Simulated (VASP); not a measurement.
Shape and ions are relaxed at each volume.

Energy against volume of IrO2 (rutile). The numbers are results of rev-vdW-DF2, VASP's PBE PAW potentials (set 64) (plane waves; VASP 6.6.1), not measurements.

| V (Å³/atom) | E (eV/atom) |
|---|---|
| 10.172 | -5.44153 |
| 10.497 | -5.47109 |
| 10.821 | -5.48073 |
| 11.146 | -5.47354 |
| 11.471 | -5.45221 |

Question: Fit a third-order Birch-Murnaghan equation of state.

Answer: 
| Property | Value |
|---|---|
| volume per atom | 10.84 Å³/atom |
| bulk modulus | 274 GPa |
| pressure derivative of the bulk modulus | 4.71 |

The compound is IrO2 in the rutile structure. It was relaxed first.
